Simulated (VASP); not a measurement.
Consider the following.

```xyz
3
Lattice="3.0624 0.0000 0.0000 -1.5312 2.6521 0.0000 0.0000 0.0000 4.6667" Properties=species:S:1:pos:R:3 pbc="T T T"
W      0.0000     1.7681     3.4829
W      1.5312     0.8840     1.1838
C      0.0000     0.0000     0.0000
```

Calculation: revPBE GGA, VASP's PBE PAW potentials (set 64) (plane waves; VASP). Settings: 400 eV cut-off, 16×16×9 Γ-centred mesh, Gaussian smearing of 0.27 eV, potentials W_sv C.

At this cut-off the stress carries a Pulay error, which pulls relaxed volumes low.

Task: Give the stress tensor in GPa (positive for a compressed cell).

Result: 
```
3.36  0.00  0.00
0.00  3.36  0.00
0.00  0.00  4.29
```
The pressure is its mean diagonal, 3.67 GPa.

The structure comes from a computed database's W2C entry; how it stands against other phases isn't given here. The cell was not relaxed at this level.
